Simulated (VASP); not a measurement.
Here is a VASP 6.6.1 calculation.

INCAR

```
ALGO = Normal
EDIFF = 1E-7
ENCUT = 520
GGA = PE
ISIF = 2
ISMEAR = 0
ISPIN = 2
LASPH = T
LCHARG = F
LDAU = T
LDAUJ = 0 0
LDAUL = 2 -1
LDAUPRINT = 1
LDAUTYPE = 2
LDAUU = 3 0
LMAXMIX = 4
LORBIT = 11
LREAL = F
LWAVE = F
MAGMOM = 1 0
NBANDS = 21
NELM = 80
NUPDOWN = 4
PREC = Accurate
SIGMA = 0.05
```

KPOINTS

```
k-points
0
Gamma
  6 6 6
```

Contents of POSCAR:

```
RuSe
1.0
    3.1876923100      0.0000000000      0.0000000000
    0.0000000000      3.1876923100      0.0000000000
    0.0000000000      0.0000000000      3.1876923100
Ru Se
1 1
Direct
    0.0000000000      0.0000000000      0.0000000000
    0.5000000000      0.5000000000      0.5000000000
```

Potentials or basis: VASP PAW PBE potentials, release 64 (Ru_pv, Se).

The run is started by

```console
$ cat potpaw_PBE.64/Ru_pv/POTCAR potpaw_PBE.64/Se/POTCAR > POTCAR
$ mpirun -np 1 vasp_std > vasp.out
```

What does it give for the pressure?

28.1 GPa.

Eigenvalues of the final occupation matrices:
| site | spin | trace | eigenvalues |
| --- | --- | --- | --- |
| site 1 d | 1 | 4.51 | 0.88 0.88 0.91 0.91 0.91 |
| site 1 d | 2 | 1.39 | 0.20 0.20 0.20 0.39 0.39 |

Caveat: the moment is held away from its start; the pressure on the cell as given is tens of GPa; the total moment is fixed, so each spin has its own Fermi level. The state reached can hang on the start; a lower one may exist.

Cost: the PBE+U single point behind this (2 atoms in its input) took 16 s of wall time on one MPI rank of Intel Xeon Platinum 8559C (Emerald Rapids). The host was shared with other jobs, which can slow a run.
